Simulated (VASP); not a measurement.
HgTe (relaxed from the zinc blende structure, space group F-43m) is relaxed at rising pressure, each step from the one before. Symmetry mostly holds the structure type, and other phases were not tried. The mesh follows the cell up to 30 GPa, and a change of mesh leaves a small step in the series. At 45 GPa the mesh is coarser and the smearing differs, so the gap there can't be compared closely with the rows before it, and these rows alone don't show that pressure opens a gap.

Given:

```cif
data_Hg4Te4
_chemical_formula_sum 'Hg4 Te4'
_space_group_name_H-M_alt 'F-43m'
_space_group_IT_number 216
_space_group_name_Hall 'F -4 2 3'
_cell_length_a 6.51627
_cell_length_b 6.51627
_cell_length_c 6.51627
_cell_angle_alpha 90.000
_cell_angle_beta 90.000
_cell_angle_gamma 90.000
loop_
_atom_site_label
_atom_site_type_symbol
_atom_site_symmetry_multiplicity
_atom_site_Wyckoff_symbol
_atom_site_fract_x
_atom_site_fract_y
_atom_site_fract_z
_atom_site_occupancy
Hg1 Hg 4 a 0.00000 0.00000 0.00000 1
Te1 Te 4 d 0.75000 0.75000 0.75000 1
```
(The calculation used a cell of 2 atoms; values per cell refer to that cell.)

The numbers are results of PBEsol GGA, VASP's PBE PAW potentials (set 64) (plane waves; VASP), not measurements. Run with 500 eV cut-off, 10×10×10 Γ-centred mesh, first-order Methfessel-Paxton smearing of 0.10 eV (at 45 GPa an 8×8×8 mesh and Gaussian smearing of 0.05 eV), potentials Hg Te.

Unless said otherwise, spin-orbit coupling is left out, though it shifts the bands of the heavy elements here.

```csv
P (GPa),V (Å³/atom),H − H(0) (eV/atom),space group,gap on the mesh (eV),k-mesh
0,34.59,0.000,F-43m,0.00,10×10×10
5,31.51,1.027,F-43m,0.00,10×10×10
10,29.52,1.978,F-43m,0.00,10×10×10
20,26.92,3.734,F-43m,0.00,11×11×11
30,25.20,5.358,F-43m,0.00,11×11×11
45,23.37,7.631,F-43m,0.16,8×8×8
```

Pressures at which the relaxation failed are left out.

The structure was generated: HgTe was put into the zinc blende type (F-43m), which need not be its known phase.
